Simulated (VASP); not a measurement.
OSZICAR of a VASP run on ZrPbO3 (space group Pm-3m):

### OSZICAR
```
       N       E                     dE             d eps       ncg     rms          rms(c)
DAV:   1     0.539812680212E+03    0.53981E+03   -0.23392E+04   520   0.195E+03
DAV:   2     0.857037442218E+01   -0.53124E+03   -0.51797E+03   592   0.519E+02
DAV:   3    -0.460976623713E+02   -0.54668E+02   -0.51523E+02   666   0.171E+02
DAV:   4    -0.487616934040E+02   -0.26640E+01   -0.26600E+01   872   0.358E+01
DAV:   5    -0.488107410740E+02   -0.49048E-01   -0.49025E-01   702   0.405E+00    0.322E+01
DAV:   6    -0.413433094727E+02    0.74674E+01   -0.47071E+01   668   0.450E+01    0.144E+01
DAV:   7    -0.411719460738E+02    0.17136E+00   -0.34804E+00   672   0.117E+01    0.884E+00
DAV:   8    -0.410996965922E+02    0.72249E-01   -0.37888E-01   770   0.609E+00    0.713E-01
DAV:   9    -0.410945551610E+02    0.51414E-02   -0.90377E-02   758   0.213E+00    0.339E-01
DAV:  10    -0.410946616371E+02   -0.10648E-03   -0.10189E-02   768   0.123E+00    0.183E-01
DAV:  11    -0.410947263127E+02   -0.64676E-04   -0.49464E-04   728   0.245E-01    0.386E-02
DAV:  12    -0.410947191938E+02    0.71189E-05   -0.84659E-05   808   0.814E-02    0.697E-03
DAV:  13    -0.410947190581E+02    0.13568E-06   -0.62965E-06   578   0.309E-02
   1 F= -.41094719E+02 E0= -.41094719E+02  d E =-.410947E+02
```

Question: Which electronic solver shows in the log?

Answer: It is blocked Davidson (ALGO = Normal, or the opening steps of other solvers). The INCAR had ALGO = Normal.

Question: Can the final energy be trusted as converged?

Answer: The run converged. It stopped with EDIFF = 1E-6, NELM = 100, NSW = 60 and EDIFFG = -0.02 after 1 ionic step (PBEsol GGA, plane waves, VASP's PBE PAW potentials (set 64)).

The structure comes from a computed database's ZrPbO3 entry (Pm-3m); how it stands against other phases isn't given here. It was relaxed first. The start is the result of an earlier pass.
